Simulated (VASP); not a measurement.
A convergence study with VASP on Mg2Ge (antifluorite): one setting is varied, all else stays as given below, so the limit is that of these other settings. ε∞ is the independent-particle value. The k-mesh is coarse for a narrow-gap semiconductor, so ε∞ itself is much too high here, and only its change with the number of bands is of use.

```
Mg2Ge
1.0
    0.00000     3.19500     3.19500
    3.19500     0.00000     3.19500
    3.19500     3.19500     0.00000
Mg Ge
2 1
Direct
  0.25000   0.25000   0.25000
  0.75000   0.75000   0.75000
  0.00000   0.00000   0.00000
```

Calculation: PBE GGA, VASP's PBE PAW potentials (set 64) (plane waves; VASP). The tightest run used: 550 eV cut-off, 5×5×5 Γ-centred mesh, Gaussian smearing of 0.050 eV, potentials Mg Ge_d.

**Question.** The settings run are NBANDS = 10; NBANDS = 11; NBANDS = 13; NBANDS = 17; NBANDS = 25; NBANDS = 41; NBANDS = 73; NBANDS = 137. From which on does the mean ε∞ stay within 0.05 of the tightest run?

**Answer.** From NBANDS = 17 on: it is off by 0.04 there and by no more than 0.05 in any finer run, while NBANDS = 13 is off by 0.30.
```tsv
setting	mean ε∞	bands	difference judged ()
NBANDS = 10	27.52	10	4.33
NBANDS = 11	30.09	11	1.76
NBANDS = 13	31.55	13	0.30
NBANDS = 17	31.81	17	0.04
NBANDS = 25	31.85	25	0.01
NBANDS = 41	31.86	41	0.00
NBANDS = 73	31.86	73	0.01
NBANDS = 137	31.85	137	0.00
```

The compound is Mg2Ge in the antifluorite structure. The cell was not relaxed at this level.
